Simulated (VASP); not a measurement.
# PF₃: convergence, NMR shieldings

PF₃, molecule in box, 4 atoms in the cell. LDA, GIPAW shieldings; PAW potentials F, P (LDA set). VASP 6.6.1.

Wanted: isotropic shielding within 1 ppm; span within 2 ppm.

Isolated molecule: yes.

POSCAR:
```
PF3
1.0
    9.9000000000      0.0000000000      0.0000000000
    0.0000000000      9.7400000000      0.0000000000
    0.0000000000      0.0000000000      9.6000000000
F P
3 1
Direct
    0.5957727278      0.4140092392      0.5835677104
    0.4042272722      0.4105903511      0.4365468781
    0.5645202056      0.5894096489      0.4164322896
    0.4814393944      0.5143993840      0.5333385365
```

The series start from ENCUT (eV): 600; Vacuum around the molecule (Å): 8; EDIFF (eV): 1e-7; Projectors: LREAL = F, NLSPLINE = T; PREC: Accurate. Each series keeps the choices made before it, and each single choice may use up half of a tolerance.

## ENCUT (eV)

| ENCUT (eV) | Isotropic shielding, largest deviation (ppm) | Span, largest deviation (ppm) |
|---|---|---|
| 400 | 1.8 | 5.4 |
| 500 | 2.8 | 0.2 |
| 600 | 1.2 | 0.4 |
| 700 | 0.2 | 0.2 |
| 800 | 0.0 | 0.0 |
| 1000 (reference) | 0.0 | 0.0 |

Chosen: 700, the loosest value from which every tighter one stays within half of the tolerance.

## Vacuum around the molecule (Å)

| Vacuum around the molecule (Å) | Isotropic shielding, largest deviation (ppm) | Span, largest deviation (ppm) |
|---|---|---|
| 6 | 1.3 | 9.8 |
| 8 | 0.2 | 0.7 |
| 10 | 0.1 | 0.1 |
| 12 (reference) | 0.0 | 0.0 |

Chosen: 8.

## EDIFF (eV)

| EDIFF (eV) | Isotropic shielding, largest deviation (ppm) | Span, largest deviation (ppm) |
|---|---|---|
| 0.0001 | 1.3 | 0.6 |
| 1e-5 | 1.1 | 0.9 |
| 1e-6 | 0.6 | 0.3 |
| 1e-7 (reference) | 0.0 | 0.0 |

Chosen: 1e-7; the next looser run is off by more than half of the tolerance, so convergence isn't shown beyond this value.

## Projectors

| Projectors | Isotropic shielding, largest deviation (ppm) | Span, largest deviation (ppm) |
|---|---|---|
| LREAL = F, NLSPLINE = T | 0.0 | 0.0 |
| LREAL = Auto | 0.0 | 0.0 |
| LREAL = F, NLSPLINE = F | 0.0 | 0.0 |

Chosen: LREAL = F, NLSPLINE = T.

## PREC

| PREC | Isotropic shielding, largest deviation (ppm) | Span, largest deviation (ppm) |
|---|---|---|
| Accurate | 0.0 | 0.0 |
| Normal | 0.0 | 0.0 |

Chosen: Normal; it ran faster than the first row here, though the host's load varied.

## All choices together

| Input | Isotropic shielding, largest deviation (ppm) | Span, largest deviation (ppm) |
|---|---|---|
| defaults but for LCHIMAG (naive) | 1.8 | 6.0 |
| chosen settings | 0.3 | 0.5 |
| reference settings throughout | 0.0 | 0.0 |

The chosen settings stay within the tolerance of the reference run, but the reference itself isn't shown to be converged in: EDIFF (eV).

Values of the reference run: Isotropic shielding: 164.8, 164.7, 164.8, 133.6 ppm; Span: 297, 297.1, 297, 262.3 ppm.

## The input

INCAR:
```
ALGO     = Normal         # electronic algorithm
EDIFF    = 1E-7           # SCF threshold, eV
ENCUT    = 700            # plane-wave cutoff, eV
GGA      = CA             # functional
ISMEAR   = 0              # smearing method
LASPH    = T              # aspherical terms in the spheres
LCHARG   = F              # write CHGCAR
LCHIMAG  = T            
LNMR_SYM_RED= T            
LREAL    = F              # projectors in reciprocal space
LWAVE    = F              # write WAVECAR
NELM     = 120            # most SCF steps
NLSPLINE = T            
PREC     = Normal         # precision mode
SIGMA    = 0.01           # smearing width, eV
```

KPOINTS:
```
k-points
0
Gamma
  1 1 1
```

Commands:
```
cat potpaw_LDA.64/F/POTCAR potpaw_LDA.64/P/POTCAR > POTCAR
mpirun -np 4 vasp_std > vasp.out
```

The chosen input took VASP 6.6.1 187 s on 4 cores (Intel Xeon Platinum 8375C @ 2.90GHz (Ice Lake)), a shared host.

## An input that fails: DQ far too short, with a loose EDIFF

It runs to its end, but against the unchanged starting input it is off by 20.6 ppm in the isotropic shielding, 26.6 ppm in the span.

Changes against the starting input:
```
- EDIFF = 1e-07
+ EDIFF = 1e-05
+ DQ = 1e-06
```
